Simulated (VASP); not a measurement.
# TiFeO2 (R-3m) in VASP: single point with r2SCAN

Aim: the single point of TiFeO2 with r2SCAN.

Everything below comes from runs of VASP 6.6.1. Logs are shortened: lines on timing, memory, paths and dates and some standing lists are left out, and cuts for length are marked.

### 1 The crystal as given

It takes space group R-3m (No. 166, trigonal). The conventional cell has a = 2.905 Å, b = 2.905 Å, c = 17.492 Å, α = 90.00°, β = 90.00°, γ = 120.00°. Around Fe (site symmetry -3m) lie 2 O at 1.94 Å. Ti (site symmetry -3m) has 6 O at 1.94 Å as nearest neighbours. O (site symmetry 3m) is surrounded by 3 Ti at 1.94 Å and 1 Fe at 1.94 Å.

The cell was built by a generator and needn't be a form met in nature.

### 2 Single point, r2SCAN

POSCAR reads:

```
TiFeO2
1.0
    0.6953050200     -2.8201402900      0.0000000000
    0.6953050200     -1.3243533000     -2.4898373000
    5.3715733800      2.8201402900      0.0000000000
Fe Ti O
1 1 2
Direct
    0.0000000000      0.0000000000      0.0000000000
    0.0000000000      0.5000000000      0.5000000000
    0.2220000000      0.8890000000      0.3330000000
    0.7780000000      0.1110000000      0.6670000000
```

INCAR.step1 reads:

```
ALGO = Normal
EDIFF = 1E-4
ENCUT = 520
GGA = PE
ISMEAR = 1
LASPH = True
LCHARG = False
LREAL = False
LWAVE = True
NBANDS = 24
NELM = 100
PREC = Accurate
SIGMA = 0.093
```

INCAR.step2 reads:

```
ALGO = Normal
EDIFF = 1E-6
ENCUT = 520
ISIF = 2
ISMEAR = 1
ISTART = 1
LASPH = True
LCHARG = False
LMIXTAU = True
LREAL = False
LWAVE = False
METAGGA = R2SCAN
NBANDS = 24
NELM = 100
PREC = Accurate
SIGMA = 0.093
```

KPOINTS reads:

```
k-points
0
Gamma
  10 10 10
```

Potentials or basis: VASP PAW PBE potentials, release 64 (Fe, Ti_sv, O).

Run with:

```bash
cat potpaw_PBE.64/Fe/POTCAR potpaw_PBE.64/Ti_sv/POTCAR potpaw_PBE.64/O/POTCAR > POTCAR
cp INCAR.step1 INCAR
mpirun -np 1 vasp_std > vasp.out
cp INCAR.step2 INCAR
mpirun -np 1 vasp_std > vasp.out
```

OUTCAR:

```text
EDIFF = 1E-6
   ENCUT = 520
   ISIF = 2
   ISMEAR = 1
   ISTART = 1
   LASPH = True
   LREAL = False
   METAGGA = R2SCAN
   NELM = 100
   PREC = Accurate

 ion  position               nearest neighbor table
   1  0.000  0.000  0.000-   3 1.94   4 1.94
   2  0.000  0.500  0.500-   3 1.94   4 1.94   4 1.94   3 1.94   3 1.94   4 1.94
   3  0.222  0.889  0.333-   2 1.94   2 1.94   2 1.94   1 1.94
   4  0.778  0.111  0.667-   2 1.94   2 1.94   2 1.94   1 1.94

  LATTYP: Found a trigonal (rhomboedric) cell.
 ALAT       =     6.0668766126
 COS(alpha) =     0.8853931425

  Lattice vectors:

 A1 = (   5.3715733800,   2.8201402900,   0.0000000000)
 A2 = (   5.3715733800,   1.3243533000,   2.4898373000)
 A3 = (   6.0668784000,   0.0000000000,   0.0000000000)

Analysis of symmetry for initial positions (statically):
=====================================================================
 Subroutine PRICEL returns:
 Original cell was already a primitive cell.

 Routine SETGRP: Setting up the symmetry group for a
 trigonal (rhombohedral) supercell.

 Subroutine GETGRP returns: Found 12 space group operations
 (whereof 12 operations were pure point group operations)
 out of a pool of 12 trial point group operations.

The static configuration has the point symmetry D_3d.

Analysis of symmetry for dynamics (positions and initial velocities):
=====================================================================
 Subroutine PRICEL returns:
 Original cell was already a primitive cell.

 Routine SETGRP: Setting up the symmetry group for a
 trigonal (rhombohedral) supercell.

 Subroutine GETGRP returns: Found 12 space group operations
 (whereof 12 operations were pure point group operations)
 out of a pool of 12 trial point group operations.

The dynamic configuration has the point symmetry D_3d.

 Subroutine INISYM returns: Found 12 space group operations
 (whereof 12 operations are pure point group operations),
 and found     1 'primitive' translations

----------------------------------------------------------------------------------------

                                     Primitive cell

  volume of cell :      42.5997

  direct lattice vectors                    reciprocal lattice vectors
     0.695305020 -2.820140290  0.000000000     0.164829412 -0.313953630  0.213022853
     0.695305020 -1.324353300 -2.489837300     0.000000000  0.000000000 -0.401632669
     5.371573380  2.820140290  0.000000000     0.164829412  0.040638658  0.024413955

  length of vectors
     2.904589528  2.904591282  6.066876613     0.413659707  0.401632669  0.171511740

  position of ions in fractional coordinates (direct lattice)
     0.000000000  0.000000000  0.000000000
     0.000000000  0.500000000  0.500000000
     0.222000000  0.889000000  0.333000000
     0.778000000  0.111000000  0.667000000

  ion indices of the primitive-cell ions
   primitive index   ion index
                 1           1
                 2           2
                 3           3
                 4           4

----------------------------------------------------------------------------------------

 KPOINTS: k-points

Automatic generation of k-mesh.
 Grid dimensions read from file:
 generate k-points for:   10   10   10

 Generating k-lattice:

  Cartesian coordinates                     Fractional coordinates (reciprocal lattice)
     0.016482941 -0.031395363  0.021302285     0.100000000 -0.000000000  0.000000000
     0.000000000  0.000000000 -0.040163267     0.000000000  0.100000000  0.000000000
     0.016482941  0.004063866  0.002441396     0.000000000 -0.000000000  0.100000000

  Length of vectors
     0.041365971  0.040163267  0.017151174

  Shift w.r.t. Gamma in fractional coordinates (k-lattice)
     0.000000000  0.000000000  0.000000000

 Subroutine IBZKPT returns following result:
 ===========================================

 Found    116 irreducible k-points:

 Following reciprocal coordinates:
            Coordinates               Weight
  0.000000  0.000000  0.000000      1.000000
  0.100000 -0.000000  0.000000      6.000000
  0.200000 -0.000000  0.000000      6.000000
  0.300000 -0.000000  0.000000      6.000000
  0.400000 -0.000000 -0.000000      6.000000
  0.500000  0.000000  0.000000      3.000000
[... 16 lines left out ...]
  0.000000  0.400000  0.000000      6.000000
  0.100000  0.400000  0.000000     12.000000
 [... further k-points ...]
   k-points           NKPTS =    116   k-points in BZ     NKDIM =    116   number of bands    NBANDS=     24
   number of dos      NEDOS =    301   number of ions     NIONS =      4
   total plane-waves  NPLWV =  27648
   dimension x,y,z NGX =    24 NGY =   24 NGZ =   48
   dimension x,y,z NGXF=    48 NGYF=   48 NGZF=   96
   ions per type =               1   1   2
   NGX,Y,Z   is equivalent  to a cutoff of  13.74, 13.74, 13.15 a.u.
   NGXF,Y,Z  is equivalent  to a cutoff of  27.47, 27.47, 26.31 a.u.
 SYSTEM =  unknown system
   PREC   = accura    normal or accurate (medium, high low for compatibility)
   ISTART =      1    job   : 0-new  1-cont  2-samecut
   ICHARG =      0    charge: 1-file 2-atom 10-const
   ISPIN  =      1    spin polarized calculation?
   LNONCOLLINEAR =      F non collinear calculations
   LSORBIT =      F    spin-orbit coupling
   LASPH  =      T    aspherical Exc in radial PAW
   ENCUT  =  520.0 eV  38.22 Ry    6.18 a.u.   5.40  5.40 11.28*2*pi/ulx,y,z
   NELM   =    100;   NELMIN=  2; NELMDL=  0     # of ELM steps
   EDIFF  = 0.1E-05   stopping-criterion for ELM
   LREAL  =      F    real-space projection
   EDIFFG = 0.1E-04   stopping-criterion for IOM
   NSW    =      0    number of steps for IOM
   IBRION =     -1    ionic relax: 0-MD 1-quasi-New 2-CG
   NFREE  =      0    steps in history (QN), initial steepest desc. (CG)
   ISIF   =      2    stress and relaxation
   ISYM   =      2    0-nonsym 1-usesym 2-fastsym
   POTIM  = 0.5000    time-step for ionic-motion
   TEBEG  =    0.0;   TEEND  =   0.0 temperature during run
   PSTRESS=    0.0 pullay stress
   NELECT =      32.0000    total number of electrons
   NUPDOWN=      -1.0000    fix difference up-down
   EMIN   =  10.00;   EMAX   =-10.00  energy-range for DOS
   EFERMI =   0.00;   METHOD = LEGACY
   ISMEAR =     1;   SIGMA  =   0.09  broadening in eV -4-tet -1-fermi 0-gaus
   EFERMI_NEDOS =   21; number of points for ismear=-14 and -15
   IALGO  =     38    algorithm
   IMIX   =      4    mixing-type and parameters
     AMIX     =   0.40;   BMIX     =  1.00
     AMIX_MAG =   1.60;   BMIX_MAG =  1.00
  volume/ion in A,a.u.               =      10.65        71.87
  Fermi-wavevector in a.u.,A,eV,Ry     =   1.488181  2.812255 30.132598  2.214683
  Thomas-Fermi vector in A             =   2.601248
   LORBIT       =      0    0 simple, 1 ext, 2 COOP (PROOUT), +10 PAW based schemes
   METAGGA = R2SCAN    functional components
   LHFCALC =     F    Hartree Fock is set to
   AEXX    =    0.0000 exact exchange contribution
   IVDW    =     0    specifies the selected vdW correction
   LEPSILON=     F    determine dielectric tensor
   LRPA    =     F    only Hartree local field effects (RPA)
 non-spin polarized calculation
 Methfessel and Paxton  Order N= 1 SIGMA  =   0.09
  energy-cutoff  :      520.00
  volume of cell :       42.60
 maximum number of plane-waves:      1191
 NGX is ok and might be reduce to    24
   NGX = 11   NGY = 11   NGZ = 23

 number of electron      32.0000000 magnetization

 Free energy of the ion-electron system (eV)
  ---------------------------------------------------
  ext. energy  EPLUGINS =         0.00000000
  ---------------------------------------------------
  free energy    TOTEN  =       -46.11358993 eV

  energy without entropy =      -46.11558126  energy(sigma->0) =      -46.11425371

 E-fermi :   7.1442     XC(G=0): -12.6563

 val. band max:        7.1402437762   @ k =   0.2000   0.2000   0.3000
 cond. band min:       7.1475900200   @ k =   0.1000   0.1000   0.3000
 fundamental gap:      0.0073462439
 Fermi energy:         7.1442314070

 k-point     1 :       0.0000    0.0000    0.0000
  band No.  band energies     occupation
      1     -53.8908      2.00000
      2     -29.1913      2.00000
      3     -28.8749      2.00000
      4     -28.8749      2.00000
      5     -15.7952      2.00000
      6     -13.9806      2.00000
[... 16 lines left out ...]
     23      11.6789      0.00000
     24      13.7229      0.00000

 k-point     2 :       0.1000   -0.0000    0.0000
  band No.  band energies     occupation
      1     -53.8805      2.00000
      2     -29.1703      2.00000
      3     -28.9621      2.00000
      4     -28.8902      2.00000
      5     -15.6449      2.00000
      6     -14.0558      2.00000
[... 16 lines left out ...]
     23      11.6327      0.00000
     24      14.2384      0.00000

 k-point     3 :       0.2000   -0.0000    0.0000
  band No.  band energies     occupation
      1     -53.8533      2.00000
      2     -29.1905      2.00000
      3     -29.1085      2.00000
      4     -28.9300      2.00000
      5     -15.2692      2.00000
      6     -14.2307      2.00000
[... 16 lines left out ...]
     23      11.5568      0.00000
     24      14.9623      0.00000
[... 514 lines left out ...]
 k-point    23 :       0.0000    0.4000    0.0000
  band No.  band energies     occupation
      1     -53.7920      2.00000
      2     -29.6575      2.00000
      3     -29.0179      2.00000
      4     -28.9818      2.00000
      5     -14.8682      2.00000
      6     -14.1567      2.00000
[... 16 lines left out ...]
     23      11.5204      0.00000
     24      15.2344      0.00000

 k-point    24 :       0.1000    0.4000    0.0000
  band No.  band energies     occupation
      1     -53.8005      2.00000
      2     -29.5565      2.00000
      3     -29.0541      2.00000
      4     -28.9939      2.00000
      5     -14.7732      2.00000
      6     -14.3177      2.00000
[... 16 lines left out ...]
     23      11.6014      0.00000
     24      16.3043      0.00000

 [... further k-points ...]

------------------------ aborting loop because EDIFF is reached ----------------------------------------

  FORCE on cell =-STRESS in cart. coord.  units (eV):
  Direction    XX          YY          ZZ          XY          YZ          ZX
  --------------------------------------------------------------------------------------
  -------------------------------------------------------------------------------------
  Total        0.7196031      3.0434697      3.1396002     -0.6100305     -0.0903598     -0.3664806
  in kB       27.0642880    114.4649676    118.0804401    -22.9432618     -3.3984342    -13.7833459
  external PRESSURE =      86.5365652 kB  Pullay stress =       0.0000000 kB

 VOLUME and BASIS-vectors are now :
 -----------------------------------------------------------------------------
  energy-cutoff  :      520.00
  volume of cell :       42.60
      direct lattice vectors                 reciprocal lattice vectors
     0.695305020 -2.820140290  0.000000000     0.164829412 -0.313953630  0.213022853
     0.695305020 -1.324353300 -2.489837300     0.000000000  0.000000000 -0.401632669
     5.371573380  2.820140290  0.000000000     0.164829412  0.040638658  0.024413955

 POSITION                                       TOTAL-FORCE (eV/Angst)
 -----------------------------------------------------------------------------------
      0.00000      0.00000      0.00000        -0.000000     -0.000000      0.000000
      3.03344      0.74789     -1.24492        -0.000000     -0.000000      0.000000
      2.56122     -0.86431     -2.21347        -2.020098     -0.498053     -0.299209
      4.20097     -0.46004     -0.27637         2.020098      0.498053      0.299209
 -----------------------------------------------------------------------------------
    total drift:                                0.000000     -0.000000     -0.000000

  FREE ENERGIE OF THE ION-ELECTRON SYSTEM (eV)
  ---------------------------------------------------
  free  energy   TOTEN  =       -46.1135899326 eV

  energy  without entropy=      -46.1155812641  energy(sigma->0) =      -46.11425371
```

Run time: 7.4 min. Hardware: 1 thread of Intel Xeon Platinum 8488C (Sapphire Rapids), shared host; peak memory 0.26 GiB.

What came out:

| Property | Result |
| --- | --- |
| Free energy | -46.1136 eV |
| Pressure | 8.7 GPa |
| Largest force | 2.102 eV/Å |
| Band gap on the k mesh | none (metal or under the smearing width) |

Forces on the atoms (eV/Å):
```
Fe   0.000  0.000  0.000
Ti   0.000  0.000  0.000
O   -2.020 -0.498 -0.299
O    2.020  0.498  0.299
```

Stress tensor (GPa, compression positive):
```
 2.71 -2.29 -1.38
-2.29 11.45 -0.34
-1.38 -0.34 11.81
```

Caveat: the PAW data sets were made with another functional, which shifts forces and pressure a little; the run has no spin polarisation; semilocal functionals often make such compounds metallic where correlation or magnetic order opens a gap, which also shifts bond lengths. With open d or f shells a metallic result of r2SCAN can be an artefact of self-interaction; +U or a hybrid may open a gap.
